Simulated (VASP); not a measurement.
Here is the system:

```xyz
2
Lattice="2.1816 0.0000 0.0000 -1.0908 1.8893 0.0000 0.0000 0.0000 3.5421" Properties=species:S:1:pos:R:3 pbc="T T T"
C     -0.0621     1.2189     0.8888
C      1.1529     0.6705     2.6533
```

The numbers are results of PBE GGA, VASP's PBE PAW potentials (set 64) (plane waves; VASP), not measurements. Settings: 400 eV cut-off, 14×14×8 Γ-centred mesh, Gaussian smearing of 0.050 eV, potentials C.

At this cut-off the stress carries a Pulay error, which pulls relaxed volumes low.

Problem. Give the force on each atom (eV/Å).

Solution. 
| atom | Fx | Fy | Fz |
|---|---|---|---|
| C1 | -0.855 | -0.515 | 0.062 |
| C2 | 0.855 | 0.515 | -0.062 |

Problem. Give the stress tensor in GPa (positive for a compressed cell).

Solution. 
```
-13.75   -1.42    0.10
 -1.42  -12.00    0.06
  0.10    0.06   -6.40
```
The pressure is its mean diagonal, -10.72 GPa.

The structure was generated: C was put into an ordered model structure, which need not be its known phase. The cell was not relaxed at this level, atoms are displaced from their ideal sites.
